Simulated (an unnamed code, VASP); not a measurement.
# Te2Pt (1T-PtTe2 6 layers, AA): VASP beside the unnamed code

Aim: how closely do two programs agree when they are given the same cell, functional and k mesh? The cell is taken from a series of runs on this material, whose earlier steps may have relaxed, scaled, displaced or heated it; both programs get it as it stands.

Method: plane waves, with VASP 6.6.1 beside it; PBE with D3(BJ), in the unnamed code.

**1. Starting point**

The cell holds 18 atoms: 12 Te and 6 Pt. Cell: a = 4.040 Å, b = 4.040 Å, c = 46.326 Å, α = 90.0°, β = 90.0°, γ = 120.0°. Vacuum lies along c.

**2. VASP: single point, PBE with D3(BJ)**

With cell and atoms fixed, the geometry can't cause a difference; cores, projectors, grids and the points listed under the comparison can.

Lines of VASP's logs that name or quote its potential files are left out.

INCAR

```
SYSTEM = Te2Pt
PREC = Accurate
ENCUT = 400
EDIFF = 1E-06
NELM = 120
ISMEAR = -1
SIGMA = 0.02585
LREAL = .FALSE.
ALGO = Normal
GGA = PE
IVDW = 12
NBANDS = 84
LASPH = .TRUE.
LORBIT = 11
LWAVE = .FALSE.
LCHARG = .FALSE.
ISIF = 2
LDIPOL = .TRUE.
IDIPOL = 3
DIPOL = 0.5 0.5 0.5
LVHAR = .TRUE.
GGA_COMPAT = .FALSE.
NELMDL = -8
KPAR = 4
```

POSCAR

```
Te2Pt
1.0
    4.0397144249      0.0000000000      0.0000000000
   -2.0198572125      3.4984953160      0.0000000000
    0.0000000000      0.0000000000     46.3263839426
Te Pt
12 6
Direct
    0.6666666667      0.3333333333      0.1942737428
    0.3333333333      0.6666666667      0.2533573900
    0.6666666667      0.3333333333      0.3051265334
    0.3333333333      0.6666666667      0.3640781201
    0.6666666667      0.3333333333      0.4153510045
    0.3333333333      0.6666666667      0.4744473286
    0.6666666667      0.3333333333      0.5255526714
    0.3333333333      0.6666666667      0.5846489955
    0.6666666667      0.3333333333      0.6359218799
    0.3333333333      0.6666666667      0.6948734666
    0.6666666667      0.3333333333      0.7466426100
    0.3333333333      0.6666666667      0.8057262572
    0.0000000000      0.0000000000      0.2242626715
    0.0000000000      0.0000000000      0.3344748034
    0.0000000000      0.0000000000      0.4448381338
    0.0000000000      0.0000000000      0.5551618662
    0.0000000000      0.0000000000      0.6655251966
    0.0000000000      0.0000000000      0.7757373285
```

KPOINTS

```
Automatic mesh
0
Gamma
12 12 1
0 0 0
```

PAW data sets: Te and Pt (PBE family, release 64).

The run is started by

```console
> mpirun -np 4 vasp_std
```

Numbers of over 12 decimals in the logs are rounded to 6 here.

The log of the run:

```text
[banner, memory and clock lines left out]
running    4 mpi-ranks, on    1 nodes
 distrk:  each k-point on    1 cores,    4 groups
 distr:  one band on    1 cores,    1 groups

 POSCAR found type information on POSCAR TePt
 POSCAR found :  2 types and      18 ions
|                                                                             |
|               ----> ADVICE to this user running VASP <----                  |
|                                                                             |
|     You have a (more or less) 'large supercell' and for larger cells it     |
|     might be more efficient to use real-space projection operators.         |
|     Therefore, try LREAL= Auto in the INCAR file.                           |
|     Mind: For very accurate calculation, you might also keep the            |
|     reciprocal projection scheme (i.e. LREAL=.FALSE.).                      |
|                                                                             |

 LDA part: xc-table for (Slater+PW92), standard interpolation
 POSCAR, INCAR and KPOINTS ok, starting setup
 FFT: planning ... GRIDC
 FFT: planning ... GRID_SOFT
 FFT: planning ... GRID
 WAVECAR not read
 entering main loop
       N       E                     dE             d eps       ncg     rms          rms(c)
DAV:   1     0.740998589004E+03    0.74100E+03   -0.45181E+04  3200   0.106E+03
DAV:   2    -0.162782593858E+02   -0.75728E+03   -0.71987E+03  4016   0.215E+02
DAV:   3    -0.807526727806E+02   -0.64474E+02   -0.62301E+02  3832   0.626E+01
DAV:   4    -0.832838494562E+02   -0.25312E+01   -0.25031E+01  4184   0.127E+01
DAV:   5    -0.833606862642E+02   -0.76837E-01   -0.76692E-01  4168   0.243E+00
DAV:   6    -0.833636461053E+02   -0.29598E-02   -0.29582E-02  4304   0.430E-01
DAV:   7    -0.833637513454E+02   -0.10524E-03   -0.10522E-03  4248   0.807E-02
DAV:   8    -0.833637565648E+02   -0.52195E-05   -0.52183E-05  3856   0.151E-02    0.314E+01
DAV:   9    -0.818062571624E+02    0.15575E+01   -0.12094E+01  3420   0.157E+01    0.225E+01
DAV:  10    -0.827535295005E+02   -0.94727E+00   -0.12635E+01  3656   0.165E+01    0.939E+00
DAV:  11    -0.119596937622E+03   -0.36843E+02   -0.80190E+01  4820   0.479E+01    0.354E+01
DAV:  12    -0.805139317204E+02    0.39083E+02   -0.47241E+01  5000   0.292E+01    0.507E+00
DAV:  13    -0.810348992478E+02   -0.52097E+00   -0.72508E+00  3736   0.577E+00    0.177E+00
DAV:  14    -0.810615870490E+02   -0.26688E-01   -0.28261E-01  3784   0.253E+00    0.133E+00
[...]
DAV:  29    -0.810316748044E+02   -0.94455E-05   -0.97201E-05  3492   0.264E-02    0.931E-02
DAV:  30    -0.810316775445E+02   -0.27401E-05   -0.23782E-06  2632   0.555E-03    0.905E-02
DAV:  31    -0.810316702650E+02    0.72795E-05   -0.40261E-06  2252   0.107E-02    0.829E-02
DAV:  32    -0.810316776708E+02   -0.74058E-05   -0.21183E-04  3764   0.698E-02    0.460E-02
DAV:  33    -0.810316872914E+02   -0.96207E-05   -0.33560E-05  3576   0.158E-02    0.379E-02
DAV:  34    -0.810316821944E+02    0.50971E-05   -0.44662E-06  2324   0.110E-02    0.296E-02
DAV:  35    -0.810316851242E+02   -0.29298E-05   -0.82697E-06  3068   0.126E-02    0.169E-02
DAV:  36    -0.810316860463E+02   -0.92210E-06   -0.25716E-06  2344   0.621E-03
   1 F= -.90499676E+02 E0= -.90491244E+02  d E =-.168654E-01
```

OUTCAR, selected parts (step 2):

```text
ion  position               nearest neighbor table
   1  0.667  0.333  0.194-  13 2.71  13 2.71  13 2.71   2 3.60   2 3.60   2 3.60
   2  0.333  0.667  0.253-  13 2.69  13 2.69  13 2.69   3 3.35   3 3.35   3 3.35   1 3.60   1 3.60
                             1 3.60
   3  0.667  0.333  0.305-  14 2.70  14 2.70  14 2.70   2 3.35   2 3.35   2 3.35   4 3.59   4 3.59
                             4 3.59
   4  0.333  0.667  0.364-  14 2.71  14 2.71  14 2.71   5 3.33   5 3.33   5 3.33   3 3.59   3 3.59
                             3 3.59
   5  0.667  0.333  0.415-  15 2.70  15 2.70  15 2.70   4 3.33   4 3.33   4 3.33   6 3.60   6 3.60
                             6 3.60
   6  0.333  0.667  0.474-  15 2.71  15 2.71  15 2.71   7 3.32   7 3.32   7 3.32   5 3.60   5 3.60
                             5 3.60
   7  0.667  0.333  0.526-  16 2.71  16 2.71  16 2.71   6 3.32   6 3.32   6 3.32   8 3.60   8 3.60
                             8 3.60
   8  0.333  0.667  0.585-  16 2.70  16 2.70  16 2.70   9 3.33   9 3.33   9 3.33   7 3.60   7 3.60
                             7 3.60
   9  0.667  0.333  0.636-  17 2.71  17 2.71  17 2.71   8 3.33   8 3.33   8 3.33  10 3.59  10 3.59
                            10 3.59
  10  0.333  0.667  0.695-  17 2.70  17 2.70  17 2.70  11 3.35  11 3.35  11 3.35   9 3.59   9 3.59
                             9 3.59
  11  0.667  0.333  0.747-  18 2.69  18 2.69  18 2.69  10 3.35  10 3.35  10 3.35  12 3.60  12 3.60
                            12 3.60
  12  0.333  0.667  0.806-  18 2.71  18 2.71  18 2.71  11 3.60  11 3.60  11 3.60
  13  0.000  0.000  0.224-   2 2.69   2 2.69   2 2.69   1 2.71   1 2.71   1 2.71
  14  0.000  0.000  0.334-   3 2.70   3 2.70   3 2.70   4 2.71   4 2.71   4 2.71
  15  0.000  0.000  0.445-   5 2.70   5 2.70   5 2.70   6 2.71   6 2.71   6 2.71
  16  0.000  0.000  0.555-   8 2.70   8 2.70   8 2.70   7 2.71   7 2.71   7 2.71
  17  0.000  0.000  0.666-  10 2.70  10 2.70  10 2.70   9 2.71   9 2.71   9 2.71
  18  0.000  0.000  0.776-  11 2.69  11 2.69  11 2.69  12 2.71  12 2.71  12 2.71

  LATTYP: Found a hexagonal cell.
 ALAT       =     4.0397144249
 C/A-ratio  =    11.4677373373

 Subroutine GETGRP returns: Found 12 space group operations
 (whereof 12 operations were pure point group operations)

The static configuration has the point symmetry D_3d.

 Found     19 irreducible k-points:

   k-points           NKPTS =     19   k-points in BZ     NKDIM =     19   number of bands    NBANDS=     84

   dimension x,y,z NGX =    28 NGY =   28 NGZ =  320
   dimension x,y,z NGXF=    56 NGYF=   56 NGZF=  640

   ENCUT  =  400.0 eV  29.40 Ry    5.42 a.u.   6.59  6.59 75.55*2*pi/ulx,y,z

   NELECT =     132.0000    total number of electrons

 k-points in reciprocal lattice and weights: Automatic mesh
   0.00000000  0.00000000  0.00000000       0.007
   0.08333333 -0.00000000  0.00000000       0.042
   0.16666667 -0.00000000  0.00000000       0.042
   0.25000000  0.00000000  0.00000000       0.042
   0.33333333  0.00000000  0.00000000       0.042
   0.41666667  0.00000000  0.00000000       0.042
   0.50000000  0.00000000  0.00000000       0.021
   0.08333333  0.08333333  0.00000000       0.042
   0.16666667  0.08333333  0.00000000       0.083
[...]
0.33333333  0.25000000  0.00000000       0.083
   0.33333333  0.33333333  0.00000000       0.014

 dipolmoment           0.000000      0.000000     -0.000000 electrons x Angstroem

 average (electrostatic) potential at core
       1 -90.6195       2 -90.9218       3 -90.8990       4 -90.9198       5 -90.8662
       6 -90.8710       7 -90.8710       8 -90.8662       9 -90.9198      10 -90.8990
      11 -90.9218      12 -90.6195      13 -70.4241      14 -70.3928      15 -70.3150
      16 -70.3150      17 -70.3928      18 -70.4241

 E-fermi :   4.4029

 k-point     1 :       0.0000    0.0000    0.0000
  band No.  band energies     occupation
    ...
     59       3.8309      2.00000
     60       3.8309      2.00000
     61       3.9338      2.00000
     62       3.9338      2.00000
     63       4.0290      2.00000
     64       4.6793      0.00005
     65       5.2962      0.00000
     66       5.3062      0.00000
     67       5.3062      0.00000
     68       5.5563      0.00000
    ...

 k-point     2 :       0.0833   -0.0000    0.0000
  band No.  band energies     occupation
    ...
     58       3.5905      2.00000
     59       3.5952      2.00000
     60       3.7835      2.00000
     61       3.9169      2.00000
     62       4.1862      1.99954
     63       4.4941      0.05706
     64       4.5655      0.00369
     65       4.7961      0.00000
     66       5.1195      0.00000
     67       5.1531      0.00000
    ...

 k-point     3 :       0.1667   -0.0000    0.0000
  band No.  band energies     occupation
    ...
     60       3.4548      2.00000
     61       3.5957      2.00000
     62       3.7539      2.00000
     63       3.7753      2.00000
     64       4.1136      1.99997
     65       4.4385      0.40184
     66       4.7872      0.00000
     67       4.9131      0.00000
     68       5.1504      0.00000
     69       5.2496      0.00000
    ...

 Edisp (eV)   -9.46799

  Total      -0.67847    -0.67847    -0.52217     0.00000     0.00000     0.00000
  in kB      -1.66029    -1.66029    -1.27779     0.00000     0.00000     0.00000
  external pressure =       -1.53 kB  Pullay stress =        0.00 kB

  energy-cutoff  :      400.00
  volume of cell :      654.73
      direct lattice vectors                 reciprocal lattice vectors
     4.039714425  0.000000000  0.000000000     0.247542250  0.142918585  0.000000000
    -2.019857212  3.498495316  0.000000000     0.000000000  0.285837170  0.000000000
     0.000000000  0.000000000 46.326383943     0.000000000  0.000000000  0.021585971

 POSITION                                       TOTAL-FORCE (eV/Angst)
 -----------------------------------------------------------------------------------
      2.01986      1.16617      9.00000         0.000000      0.000000      0.015058
     -0.00000      2.33233     11.73713        -0.000000      0.000000     -0.005107
      2.01986      1.16617     14.13541         0.000000     -0.000000      0.006803
     -0.00000      2.33233     16.86642         0.000000     -0.000000      0.002757
      2.01986      1.16617     19.24171        -0.000000     -0.000000      0.000275
     -0.00000      2.33233     21.97943        -0.000000      0.000000      0.003192
      2.01986      1.16617     24.34695         0.000000     -0.000000     -0.003192
     -0.00000      2.33233     27.08467         0.000000     -0.000000     -0.000275
      2.01986      1.16617     29.45996        -0.000000      0.000000     -0.002757
     -0.00000      2.33233     32.19098        -0.000000      0.000000     -0.006803
      2.01986      1.16617     34.58925        -0.000000     -0.000000      0.005107
     -0.00000      2.33233     37.32638        -0.000000     -0.000000     -0.015058
      0.00000      0.00000     10.38928        -0.000000     -0.000000      0.000937
      0.00000      0.00000     15.49501         0.000000     -0.000000     -0.005504
      0.00000      0.00000     20.60774         0.000000     -0.000000     -0.004367
      0.00000      0.00000     25.71864        -0.000000      0.000000      0.004367
      0.00000      0.00000     30.83138         0.000000     -0.000000      0.005504
      0.00000      0.00000     35.93711         0.000000      0.000000     -0.000937
 -----------------------------------------------------------------------------------
    total drift:                               -0.000000     -0.000000     -0.000000

  FREE ENERGIE OF THE ION-ELECTRON SYSTEM (eV)
  ---------------------------------------------------
  free  energy   TOTEN  =       -90.4996764401 eV

  energy  without entropy=      -90.4828110136  energy(sigma->0) =      -90.49124373

 vacuum level on the upper side and lower side of the slab         8.780         8.780

 total charge
# of ion       s       p       d       tot
------------------------------------------
    1        1.388   1.887   0.051   3.326
    2        1.396   1.858   0.075   3.330
    3        1.395   1.865   0.074   3.334
    4        1.399   1.854   0.075   3.328
    5        1.397   1.860   0.074   3.332
    6        1.399   1.856   0.075   3.329
    7        1.399   1.856   0.075   3.329
    8        1.397   1.860   0.074   3.332
    9        1.399   1.854   0.075   3.328
   10        1.395   1.865   0.074   3.334
   11        1.396   1.858   0.075   3.330
   12        1.388   1.887   0.051   3.326
   13        0.668   0.635   8.066   9.369
   14        0.673   0.623   8.094   9.390
   15        0.671   0.617   8.101   9.389
   16        0.671   0.617   8.101   9.389
   17        0.673   0.623   8.094   9.390
   18        0.668   0.635   8.066   9.369
--------------------------------------------------
tot         20.771  26.110  49.374  96.255

[... 3 further parts left out ...]
```

[end of part 1 of 2]

[Lines on the potential files, build, host, timing and source positions are cut from VASP's logs without a mark.]

[Logs are printed without paths, hosts, clocks, repeated set-up lines and the standing remarks that a program may print on its own settings, such as how far it seeks lower states.]

[Hosts, paths, dates, database ids (printed as entryN), source tags and the programs' standing remarks are cut or masked in the printed files.]

[VASP runs that did not converge can be left out without a line of their own.]
